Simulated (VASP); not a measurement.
OSZICAR of a VASP run on C35NSi36:

**OSZICAR**
```
       N       E                     dE             d eps       ncg     rms          rms(c)
DAV:   1     0.149607973444E+04    0.14961E+04   -0.12877E+05   736   0.122E+03
DAV:   2    -0.454058076145E+03   -0.19501E+04   -0.18547E+04   956   0.268E+02
DAV:   3    -0.612010593241E+03   -0.15795E+03   -0.15595E+03   848   0.771E+01
DAV:   4    -0.616400605993E+03   -0.43900E+01   -0.43696E+01   864   0.143E+01
DAV:   5    -0.616521414135E+03   -0.12081E+00   -0.12069E+00   872   0.229E+00    0.520E+01
RMM:   6    -0.550103235493E+03    0.66418E+02   -0.19741E+02   728   0.228E+01    0.244E+01
RMM:   7    -0.551603420297E+03   -0.15002E+01   -0.86623E+01   728   0.161E+01    0.115E+01
RMM:   8    -0.550578883786E+03    0.10245E+01   -0.10748E+01   728   0.647E+00    0.397E+00
RMM:   9    -0.550457753355E+03    0.12113E+00   -0.73430E-01   728   0.237E+00    0.146E+00
RMM:  10    -0.550397115126E+03    0.60638E-01   -0.20531E-01   762   0.818E-01    0.617E-01
RMM:  11    -0.550397576792E+03   -0.46167E-03   -0.77688E-02   757   0.462E-01    0.416E-01
RMM:  12    -0.550403936281E+03   -0.63595E-02   -0.26066E-02   728   0.285E-01    0.323E-01
RMM:  13    -0.550399906658E+03    0.40296E-02   -0.10694E-02   732   0.183E-01    0.955E-02
RMM:  14    -0.550400168605E+03   -0.26195E-03   -0.55904E-03   733   0.128E-01    0.611E-02
RMM:  15    -0.550400147761E+03    0.20843E-04   -0.45049E-04   736   0.500E-02    0.583E-02
RMM:  16    -0.550400079218E+03    0.68543E-04   -0.21346E-04   728   0.266E-02    0.218E-02
RMM:  17    -0.550400081263E+03   -0.20450E-05   -0.83514E-05   718   0.172E-02
   1 F= -.55040008E+03 E0= -.55038608E+03  d E =-.550400E+03  mag=     1.0000
       N       E                     dE             d eps       ncg     rms          rms(c)
DAV:   1    -0.550753466856E+03   -0.35339E+00   -0.17884E+02   776   0.328E+01    0.423E+00
RMM:   2    -0.550791212703E+03   -0.37746E-01   -0.41141E+00   728   0.460E+00    0.186E+00
RMM:   3    -0.550733782809E+03    0.57430E-01   -0.80173E-01   729   0.188E+00    0.103E+00
RMM:   4    -0.550735774802E+03   -0.19920E-02   -0.16493E-01   740   0.813E-01    0.510E-01
RMM:   5    -0.550737257246E+03   -0.14824E-02   -0.28673E-02   753   0.367E-01    0.186E-01
RMM:   6    -0.550737867440E+03   -0.61019E-03   -0.59135E-03   752   0.167E-01    0.993E-02
RMM:   7    -0.550737948415E+03   -0.80976E-04   -0.13172E-03   784   0.750E-02    0.482E-02
RMM:   8    -0.550737965994E+03   -0.17579E-04   -0.25849E-04   771   0.340E-02    0.214E-02
RMM:   9    -0.550737966630E+03   -0.63653E-06   -0.59028E-05   610   0.169E-02
   2 F= -.55073797E+03 E0= -.55071952E+03  d E =-.337885E+00  mag=     1.0000
       N       E                     dE             d eps       ncg     rms          rms(c)
DAV:   1    -0.551037485876E+03   -0.29952E+00   -0.30521E+01   784   0.136E+01    0.171E+00
RMM:   2    -0.551042033915E+03   -0.45480E-02   -0.68108E-01   728   0.185E+00    0.787E-01
RMM:   3    -0.551031807634E+03    0.10226E-01   -0.13516E-01   729   0.756E-01    0.380E-01
RMM:   4    -0.551032272146E+03   -0.46451E-03   -0.29446E-02   736   0.341E-01    0.184E-01
RMM:   5    -0.551032536940E+03   -0.26479E-03   -0.48276E-03   759   0.151E-01    0.921E-02
RMM:   6    -0.551032603200E+03   -0.66260E-04   -0.10394E-03   742   0.713E-02    0.347E-02
RMM:   7    -0.551032621379E+03   -0.18179E-04   -0.22372E-04   771   0.312E-02    0.182E-02
RMM:   8    -0.551032624053E+03   -0.26735E-05   -0.48117E-05   571   0.144E-02
   3 F= -.55103262E+03 E0= -.55101663E+03  d E =-.632543E+00  mag=     1.0000
       N       E                     dE             d eps       ncg     rms          rms(c)
DAV:   1    -0.551091638643E+03   -0.59017E-01   -0.12633E+01   784   0.886E+00    0.100E+00
RMM:   2    -0.551096432820E+03   -0.47942E-02   -0.25494E-01   728   0.113E+00    0.440E-01
RMM:   3    -0.551093607677E+03    0.28251E-02   -0.47862E-02   731   0.455E-01    0.212E-01
RMM:   4    -0.551093790910E+03   -0.18323E-03   -0.10793E-02   744   0.202E-01    0.905E-02
RMM:   5    -0.551093892974E+03   -0.10206E-03   -0.16513E-03   758   0.863E-02    0.432E-02
RMM:   6    -0.551093922330E+03   -0.29356E-04   -0.34869E-04   752   0.396E-02    0.205E-02
RMM:   7    -0.551093929242E+03   -0.69115E-05   -0.73337E-05   647   0.175E-02
   4 F= -.55109393E+03 E0= -.55107706E+03  d E =-.613052E-01  mag=     1.0000
       N       E                     dE             d eps       ncg     rms          rms(c)
DAV:   1    -0.551096698754E+03   -0.27764E-02   -0.37709E-01   816   0.153E+00    0.170E-01
RMM:   2    -0.551096829455E+03   -0.13070E-03   -0.75702E-03   728   0.194E-01    0.760E-02
RMM:   3    -0.551096738861E+03    0.90594E-04   -0.14292E-03   732   0.783E-02    0.358E-02
RMM:   4    -0.551096744579E+03   -0.57181E-05   -0.31624E-04   745   0.345E-02    0.155E-02
RMM:   5    -0.551096747223E+03   -0.26445E-05   -0.46998E-05   561   0.146E-02
   5 F= -.55109675E+03 E0= -.55108001E+03  d E =-.641232E-01  mag=     1.0000
       N       E                     dE             d eps       ncg     rms          rms(c)
DAV:   1    -0.551113151892E+03   -0.16407E-01   -0.16533E+00   760   0.319E+00    0.330E-01
RMM:   2    -0.551114941614E+03   -0.17897E-02   -0.32748E-02   728   0.399E-01    0.154E-01
RMM:   3    -0.551114917886E+03    0.23728E-04   -0.53476E-03   736   0.157E-01    0.855E-02
RMM:   4    -0.551114937631E+03   -0.19744E-04   -0.13112E-03   751   0.713E-02    0.311E-02
RMM:   5    -0.551114954580E+03   -0.16949E-04   -0.19922E-04   761   0.297E-02    0.176E-02
RMM:   6    -0.551114958429E+03   -0.38491E-05   -0.42131E-05   541   0.139E-02
   6 F= -.55111496E+03 E0= -.55109864E+03  d E =-.182112E-01  mag=     1.0000
       N       E                     dE             d eps       ncg     rms          rms(c)
DAV:   1    -0.551115696797E+03   -0.74222E-03   -0.11360E-01   800   0.836E-01    0.868E-02
RMM:   2    -0.551115824991E+03   -0.12819E-03   -0.22779E-03   728   0.105E-01    0.404E-02
RMM:   3    -0.551115826262E+03   -0.12711E-05   -0.38534E-04   739   0.416E-02    0.226E-02
RMM:   4    -0.551115828220E+03   -0.19575E-05   -0.90617E-05   717   0.188E-02
   7 F= -.55111583E+03 E0= -.55109962E+03  d E =-.190810E-01  mag=     1.0000
       N       E                     dE             d eps       ncg     rms          rms(c)
DAV:   1    -0.551121590565E+03   -0.57643E-02   -0.88505E-01   752   0.237E+00    0.236E-01
RMM:   2    -0.551121854113E+03   -0.26355E-03   -0.13877E-02   728   0.271E-01    0.111E-01
RMM:   3    -0.551121747600E+03    0.10651E-03   -0.30142E-03   734   0.113E-01    0.533E-02
RMM:   4    -0.551121786531E+03   -0.38931E-04   -0.70313E-04   758   0.502E-02    0.259E-02
RMM:   5    -0.551121793646E+03   -0.71148E-05   -0.96454E-05   730   0.211E-02
   8 F= -.55112179E+03 E0= -.55110587E+03  d E =-.596543E-02  mag=     1.0000
       N       E                     dE             d eps       ncg     rms          rms(c)
DAV:   1    -0.551121834093E+03   -0.47561E-04   -0.63282E-03   864   0.199E-01    0.210E-02
RMM:   2    -0.551121837432E+03   -0.33390E-05   -0.11506E-04   728   0.247E-02    0.101E-02
RMM:   3    -0.551121837736E+03   -0.30388E-06   -0.27279E-05   486   0.106E-02    0.573E-03
RMM:   4    -0.551121838077E+03   -0.34131E-06   -0.50538E-06   414   0.451E-03
   9 F= -.55112184E+03 E0= -.55110594E+03  d E =-.600986E-02  mag=     1.0000
       N       E                     dE             d eps       ncg     rms          rms(c)
DAV:   1    -0.551123727652E+03   -0.18899E-02   -0.45479E-01   752   0.170E+00    0.162E-01
RMM:   2    -0.551123958379E+03   -0.23073E-03   -0.70398E-03   728   0.185E-01    0.727E-02
RMM:   3    -0.551123909555E+03    0.48823E-04   -0.14207E-03   742   0.750E-02    0.358E-02
RMM:   4    -0.551123916341E+03   -0.67855E-05   -0.31273E-04   760   0.332E-02    0.153E-02
RMM:   5    -0.551123919662E+03   -0.33210E-05   -0.42191E-05   525   0.135E-02
  10 F= -.55112392E+03 E0= -.55110804E+03  d E =-.208158E-02  mag=     1.0000
       N       E                     dE             d eps       ncg     rms          rms(c)
DAV:   1    -0.551123927232E+03   -0.10891E-04   -0.16047E-03   848   0.100E-01    0.104E-02
RMM:   2    -0.551123928604E+03   -0.13721E-05   -0.30106E-05   477   0.122E-02    0.487E-03
RMM:   3    -0.551123928674E+03   -0.69442E-07   -0.59066E-06   410   0.490E-03    0.287E-03
RMM:   4    -0.551123928724E+03   -0.50433E-07   -0.13105E-06   317   0.224E-03
  11 F= -.55112393E+03 E0= -.55110805E+03  d E =-.209065E-02  mag=     1.0000
       N       E                     dE             d eps       ncg     rms          rms(c)
DAV:   1    -0.551124591024E+03   -0.66235E-03   -0.85107E-02   752   0.739E-01    0.729E-02
RMM:   2    -0.551124643237E+03   -0.52212E-04   -0.13465E-03   728   0.841E-02    0.349E-02
RMM:   3    -0.551124640963E+03    0.22739E-05   -0.28743E-04   745   0.342E-02    0.184E-02
RMM:   4    -0.551124642973E+03   -0.20103E-05   -0.59899E-05   621   0.152E-02
  12 F= -.55112464E+03 E0= -.55110865E+03  d E =-.714249E-03  mag=     1.0000
```

Q: Which electronic solver shows in the log?

A: It is blocked Davidson (ALGO = Normal, or the opening steps of other solvers) and then RMM-DIIS (ALGO = Fast or VeryFast). The INCAR had ALGO = Fast.

Q: How was spin treated?

A: Collinear spin (ISPIN = 2): the summary line carries one mag value, 1.00 μB in the cell.

Q: Can the final energy be trusted as converged?

A: Self-consistency was reached. It stopped with EDIFF = 1E-5, NELM = 100, NSW = 60 and EDIFFG = -0.03 after 12 ionic steps (PBE GGA, plane waves, VASP's PBE PAW potentials (set 64)).  The cell is charged, with a uniform compensating background. The supercell is sampled at Γ alone, which is coarse: total energies, pressure and levels can be off, energies of defects by several tenths of an eV.

The cell is a supercell with a defect, built from SiC (4h): N_C, charge +2. The total moment is imposed (NUPDOWN), so this need not be the lowest spin state.
